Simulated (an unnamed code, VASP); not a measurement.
# Sc2Al4Ge29O67 (glassy 91GeO2-6Al2O3-3Sc2O3 (mol %)) in two plane-wave programs, part 2 of 2

Wanted: the spread between two codes on one cell, functional and k mesh. Of the first pair: The structure shown is the start of the unnamed-code relaxation below; VASP solves that cell, so the two are compared at the walk's first step.

VASP 6.6.1 and the unnamed code.

So far. Step 3 (VASP: single point, PBE, start cell, pair 1): The run ends at a pressure of 6.41 GPa, with forces up to 4.6 eV/Å.

### 4. Comparison

Known differences besides the potentials themselves: the cutoff is 420 eV in the unnamed code and 520 eV in VASP (PREC = Accurate, projectors in real space). Total energies have different zeros and are not compared.

Forces on 8 of the 102 atoms, those with the largest forces and the largest differences (eV/Å; atoms numbered as in POSCAR):

```
atom         unnamed x, y, z            VASP x, y, z
Ge10   0.903, -3.685, -1.469   0.910, -3.628, -1.462
Ge15   0.243, -4.306, -0.023   0.240, -4.230, -0.033
Ge26     2.127, 2.945, 1.122     2.130, 2.940, 1.105
Ge29   -3.412, -1.280, 1.633   -3.371, -1.306, 1.639
 O37     1.499, 0.434, 1.487     1.411, 0.427, 1.413
 O43  -3.167, -0.773, -2.318  -3.102, -0.768, -2.300
 O67  -3.564, -2.906, -0.833  -3.456, -2.852, -0.815
 O68    1.720, 3.073, -1.384    1.671, 2.978, -1.347
```

The forces differ by 33 meV/Å r.m.s., which is 2.6 % of the r.m.s. force of 1.286 eV/Å (both taken over all components).

### 5. The unnamed code: relaxation, PBE

This run makes the geometry at which the two programs are then compared. The cell compared in this pair holds 1426.94 Å³, against 1472.09 Å³ for the pair before.

The structure compared here is the end of the unnamed-code relaxation.

This is the run of step 2 again, met here at its other cell.

### 6. VASP: single point, PBE, relaxed cell, pair 2

The same cell, functional, mesh and smearing now go to VASP, with its own data sets.

INCAR

```
SYSTEM = Sc2Al4Ge29O67
PREC = Accurate
ENCUT = 600
EDIFF = 1E-06
NELM = 120
ISMEAR = 0
SIGMA = 0.025
LREAL = Auto
ALGO = Normal
GGA = PE
NBANDS = 496
LASPH = .TRUE.
LORBIT = 11
LWAVE = .FALSE.
LCHARG = .FALSE.
ISIF = 2
GGA_COMPAT = .FALSE.
EFERMI = MIDGAP
NCORE = 2
```

POSCAR

```
Sc2Al4Ge29O67
1.0
   11.0931840000     -0.1116490000     -0.2671020000
   -0.1116490000     11.2368730000     -0.2030720000
   -0.2671020000     -0.2030720000     11.4586600000
Ge Al Sc O
29 4 2 67
Direct
    0.3458100000      0.9478900000      0.9231700000
    0.1427700000      0.8271900000      0.0956500000
    0.1726300000      0.7355400000      0.5961800000
    0.7792600000      0.5686000000      0.0141000000
    0.0314100000      0.8046600000      0.3563200000
    0.9277100000      0.4434500000      0.2109400000
    0.4558800000      0.4869500000      0.6113300000
    0.9809000000      0.1966200000      0.8732900000
    0.7317800000      0.0575800000      0.5958400000
    0.2045300000      0.3752700000      0.9197100000
    0.8589900000      0.7057100000      0.7799300000
    0.5390200000      0.7128100000      0.0381600000
    0.6609000000      0.4138000000      0.3435900000
    0.0490500000      0.5034500000      0.7033200000
    0.7910100000      0.3734500000      0.6075900000
    0.2962800000      0.5813500000      0.1360000000
    0.2854900000      0.0366700000      0.6587500000
    0.9087800000      0.0593900000      0.4046600000
    0.4360400000      0.6974900000      0.7816900000
    0.9306500000      0.9466100000      0.9456300000
    0.3823700000      0.9005500000      0.4105100000
    0.5472400000      0.1897000000      0.1809700000
    0.5245200000      0.2123000000      0.6707000000
    0.7176400000      0.3336400000      0.8569600000
    0.6436400000      0.7366900000      0.5891400000
    0.4314500000      0.5921700000      0.3869800000
    0.6929200000      0.9404300000      0.1262000000
    0.9969700000      0.1597000000      0.1669600000
    0.0685500000      0.2166200000      0.5923100000
    0.2743900000      0.0545500000      0.2032400000
[... 66 atom lines left out ...]
    0.2674700000      0.4540900000      0.0463800000
    0.9606800000      0.0991500000      0.0219800000
    0.8861700000      0.0457300000      0.6308200000
    0.7253800000      0.8657400000      0.2598200000
    0.1278700000      0.0685400000      0.6213400000
    0.8196300000      0.2169400000      0.8714800000
```

KPOINTS

```
Automatic mesh
0
Gamma
1 1 1
0 0 0
```

PAW data sets: Ge_d, Al, Sc_sv and O (PBE family, release 64).

The run is started by

```
> mpirun -np 8 vasp_gam
```

Numbers of over 12 decimals in the logs are rounded to 6 here.

Log:

```text
[... set-up lines as in an earlier step ...]
 entering main loop
       N       E                     dE             d eps       ncg     rms          rms(c)
DAV:   1     0.308832759633E+05    0.30883E+05   -0.28229E+05  1176   0.485E+03
DAV:   2     0.740004221357E+04   -0.23483E+05   -0.22089E+05  1000   0.138E+03
DAV:   3     0.667429752254E+03   -0.67326E+04   -0.62725E+04  1016   0.443E+02
DAV:   4    -0.659287663232E+03   -0.13267E+04   -0.12801E+04  1144   0.203E+02
[...]
DAV:  18    -0.666952754566E+03   -0.10712E-04   -0.13513E-04  1296   0.398E-02    0.988E-03
DAV:  19    -0.666952754309E+03    0.25774E-06   -0.25467E-05  1320   0.221E-02    0.380E-03
DAV:  20    -0.666952754362E+03   -0.52954E-07   -0.91892E-06   984   0.152E-02
   1 F= -.66695275E+03 E0= -.66695275E+03  d E =0.000000E+00
```

From OUTCAR (step 6):

```text
  FREE ENERGIE OF THE ION-ELECTRON SYSTEM (eV)
  ---------------------------------------------------
  free  energy   TOTEN  =      -666.9527543615 eV

  energy  without entropy=     -666.9527543615  energy(sigma->0) =     -666.95275436
```

The run ends at a pressure of -0.43 GPa, with forces up to 0.13 eV/Å.

### 7. Side by side

What differs besides the data sets and the points named for the pairs above, as far as they apply: the cutoff is 420 eV in the unnamed code and 600 eV in VASP (PREC = Accurate, projectors in real space). Total energies have different zeros and are not compared.

Both answers:

```
              quantity  unnamed  VASP  difference
        pressure (GPa)    0.01  -0.43       +0.44
gap on the k mesh (eV)   2.214  2.193      +0.022
```

Forces on 7 of the 102 atoms, those with the largest forces and the largest differences (eV/Å; atoms numbered as in POSCAR):

```
atom         unnamed x, y, z            VASP x, y, z
 Ge2     0.002, 0.000, 0.001  -0.054, -0.058, -0.019
Ge15    0.002, 0.007, -0.002   -0.008, 0.050, -0.046
Sc34  -0.008, -0.006, -0.002  -0.047, -0.059, -0.040
 O37     0.008, 0.000, 0.003  -0.089, -0.008, -0.089
 O45     0.003, 0.007, 0.002    -0.027, 0.035, 0.061
 O67    0.004, -0.001, 0.000     0.111, 0.037, 0.022
 O68    0.003, 0.008, -0.002   -0.020, -0.071, 0.051
```

The forces differ by 25 meV/Å r.m.s., where the r.m.s. force is 0.004 eV/Å in the unnamed code and 0.025 eV/Å in VASP: the atoms lie near their places of rest in the unnamed code, so a percentage would say little (all taken over all components). A gap on the mesh is an upper bound, since the band edges may lie between its points.

### 8. Outcome

| Item | Value |
| --- | --- |
| r.m.s. force difference (single point, PBE, start cell, pair 1) | 2.6 % of the r.m.s. force |
| r.m.s. force difference (single point, PBE, relaxed cell, pair 2) | 25 meV/Å |

What this shows: The r.m.s. force difference is 25 meV/Å (single point, PBE, relaxed cell, pair 2), beyond the 12 meV/Å picked in this series as the mark of a large difference. What causes the difference of the single point, PBE, relaxed cell, pair 2 pair stays open here. How closely two codes agree says nothing of how well the functional describes the real material.

[Lines on the potential files, build, host, timing and source positions are cut from VASP's logs without a mark.]

[Logs are printed without paths, hosts, clocks, repeated set-up lines and the standing remarks that a program may print on its own settings, such as how far it seeks lower states.]

[Hosts, paths, dates, database ids (printed as entryN), source tags and the programs' standing remarks are cut or masked in the printed files.]

[VASP runs that did not converge can be left out without a line of their own.]
